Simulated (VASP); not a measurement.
InN (relaxed from the zinc blende structure, space group F-43m) is relaxed at rising pressure, each step from the one before. Symmetry mostly holds the structure type, and other phases were not tried. The mesh follows the cell, and a change of mesh leaves a small step in the series.

Consider the following.

InN has the cubic space group F-43m (No. 216), the zinc blende structure, Pearson symbol cF8. Cell: a = 4.990 Å, b = 4.990 Å, c = 4.990 Å, α = 90.00°, β = 90.00°, γ = 90.00°. In on 4a sees 4 N at 2.161 Å (tetrahedral). N on 4d has 4 In at 2.161 Å (tetrahedral). (Neighbours: up to the widest gap in distance over summed covalent radii, below 1.35, at either atom; cation-cation and far metal-metal contacts left out.)
(The calculation used a cell of 2 atoms; values per cell refer to that cell.)

Method: PBEsol GGA, VASP's PBE PAW potentials (set 64) (plane waves; VASP). Numerical set-up: 620 eV cut-off, 13×13×13 Γ-centred mesh, first-order Methfessel-Paxton smearing of 0.10 eV, potentials In_d N.

Unless said otherwise, spin-orbit coupling is left out, though it shifts the bands of the heavy elements here.

| P (GPa) | V (Å³/atom) | H − H(0) (eV/atom) | space group | gap on the mesh (eV) | k-mesh |
|---|---|---|---|---|---|
| 0 | 15.53 | 0.000 | F-43m | 0.00 | 13×13×13 |
| 5 | ? | ? | F-43m | 0.00 | 13×13×13 |
| 10 | 14.56 | 0.938 | F-43m | 0.00 | 13×13×13 |
| 20 | 13.84 | 1.824 | F-43m | 0.00 | 13×13×13 |
| 30 | 13.28 | 2.670 | F-43m | 0.00 | 13×13×13 |
| 45 | ? | ? | F-43m | 0.04 | 13×13×13 |

Q: Fill in the missing entries.

A: 
- 5, V (Å³/atom): 15.00
- 5, H − H(0) (eV/atom): 0.476
- 45, V (Å³/atom): 12.61
- 45, H − H(0) (eV/atom): 3.882

Pressures at which the relaxation failed are left out.

The structure was generated: InN was put into the zinc blende type (F-43m), which need not be its known phase.
